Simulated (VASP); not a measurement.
Level of theory: LDA (Ceperley-Alder, Perdew-Zunger), VASP's LDA PAW potentials (set 64) (plane waves; VASP).

VASP ran on this input.

**POSCAR**
```
Hg
1
    6.0740500000     0.0000000000     0.0000000000
    0.0000000000     6.4834300000     0.0000000000
   -2.4900380000     0.0000000000     5.7289920000
Hg
6
Direct
 -0.0004150000   0.0008250000   0.0017950000
 -0.0004080000   0.5017030000   0.4956180000
  0.5883290000   0.3565870000   0.7441060000
  0.4111660000   0.6472250000   0.2534150000
  0.4151930000   0.8534700000   0.7652340000
  0.5861370000   0.1401900000   0.2398320000
```

KPOINTS:
```
Automatic
0
gamma
  3 3 3
0 0 0
```

### INCAR
```
# general
SYSTEM   =  Hg
PREC     =  Accurate
ENCUT    =  300
LREAL    =  .FALSE.   # projection in real space or not
LASPH    =  .TRUE.   # aspherical one-centre terms

# electronic loop
EDIFF    =  1E-6
NELM     =  100   # most electronic steps
ALGO     =  Normal
LMAXMIX  =  6

# smearing
ISMEAR   =  -1   # Fermi-Dirac
SIGMA    =  0.05   # width (eV)

# ions
ISIF     =  2   # forces and stress, cell fixed

# output
LWAVE    =  .FALSE.
LCHARG   =  .FALSE.
```

POTCAR, in this order: Hg (LDA.64 set). Program: vasp_std.

Problem. What does the run give for the energy per atom (σ→0), pressure, largest force?

Solution. 
The energy per atom (σ→0) is -0.650 eV/atom and the pressure is -3.66 GPa. The largest force is 0.118 eV/Å.

**OSZICAR**
```
...
DAV:   5    -0.400532119184E+01   -0.10107E-02   -0.10106E-02  1281   0.450E-01    0.404E+00
DAV:   6    -0.391401523555E+01    0.91306E-01   -0.25046E-01  1267   0.318E+00    0.329E+00
DAV:   7    -0.390193750337E+01    0.12078E-01   -0.39815E-02  1257   0.951E-01    0.145E+00
DAV:   8    -0.390056193961E+01    0.13756E-02   -0.39496E-03  1267   0.530E-01    0.928E-02
DAV:   9    -0.390057408983E+01   -0.12150E-04   -0.13795E-04  1312   0.734E-02    0.270E-02
DAV:  10    -0.390058695682E+01   -0.12867E-04   -0.21544E-05  1261   0.356E-02    0.279E-03
DAV:  11    -0.390058715851E+01   -0.20169E-06   -0.36041E-07   691   0.421E-03
   1 F= -.39005872E+01 E0= -.39005862E+01  d E =-.188967E-05
```

The structure comes from a computed database's Hg entry; how it stands against other phases isn't given here. The cell was not relaxed at this level, atoms are displaced from their ideal sites.
